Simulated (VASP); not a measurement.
```xyz
4
Lattice="3.2642 -2.0575 0.0000 3.2642 2.0575 0.0000 0.0000 0.0000 8.4024" Properties=species:S:1:pos:R:3 pbc="T T T"
Cl     3.2150    -1.5059     5.1422
Cl     3.2979     1.5699     3.4206
Cl     3.2863    -0.5116     0.7842
Cl     3.2575     0.4476     7.4578
```

Calculation: revPBE GGA, VASP's PBE PAW potentials (set 64) (plane waves; VASP). Numerical set-up: 300 eV cut-off, 5×5×2 Γ-centred mesh, Gaussian smearing of 0.010 eV, potentials Cl.

At this cut-off the stress carries a Pulay error, which pulls relaxed volumes low.

**Question.** Give the force on each atom (eV/Å).

**Answer.** 
```
atom      Fx      Fy      Fz
----  ------  ------  ------
Cl1    0.042  -0.087  -0.015
Cl2   -0.033   0.075  -0.124
Cl3    0.003  -0.265   0.569
Cl4   -0.012   0.278  -0.430
```

**Question.** Give the stress tensor in GPa (positive for a compressed cell).

**Answer.** 
```
 1.91   0.01   0.04
 0.01   2.43  -0.74
 0.04  -0.74   2.88
```
The pressure is its mean diagonal, 2.41 GPa.

The structure comes from a computed database's Cl2 entry; how it stands against other phases isn't given here. The cell was not relaxed at this level, atoms are displaced from their ideal sites.
